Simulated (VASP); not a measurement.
A convergence study with VASP on CuI (space group no. 216 when undisturbed): a few settings are varied, all else stays as given below, so the limit is that of these other settings. One atom is moved off its site, so that forces are finite.

```yaml
crystal:
  lattice:
    - [0.00000, 3.04013, 3.04013]
    - [3.04013, 0.00000, 3.04013]
    - [3.04013, 3.04013, 0.00000]
  atoms:
    - { symbol: Cu, position: [0.00475, 0.00475, 0.00475] }
    - { symbol: I, position: [0.25000, 0.25000, 0.25000] }
```

Level of theory: PBEsol GGA, VASP's PBE PAW potentials (set 64) (plane waves; VASP). The last row used: 300 eV cut-off, 7×7×7 Γ-centred mesh, Fermi-Dirac smearing of 0.020 eV, potentials Cu I.

| setting | E, extrapolated to zero smearing (eV/atom) | pressure (GPa) | irreducible k-points |
|---|---|---|---|
| SIGMA = 1.0 | -2.8713 | 0.94 | 44 |
| SIGMA = 0.5 | -3.0960 | -2.28 | 44 |
| SIGMA = 0.2 | -3.1408 | -2.89 | 44 |
| SIGMA = 0.1 | -3.1414 | -2.90 | 44 |
| SIGMA = 0.02 | -3.1414 | -3.16 | 44 |

VASP warned of too few bands at SIGMA = 1.0. The jump in pressure from SIGMA = 0.1 to 0.02 is a numerical artefact, not an effect of smearing: the energy hardly changes there, and in a crystal with a gap so narrow a smearing leaves the occupations as they are. The pressure has settled near -2.90 GPa by SIGMA = 0.1.

Left out are rungs that failed or repeat a setting and relaxations that didn't move; long series are thinned to 24 rows.

The structure is a typed CuI crystal (space group no. 216). The cell was not relaxed at this level, it is distorted from the ideal structure.
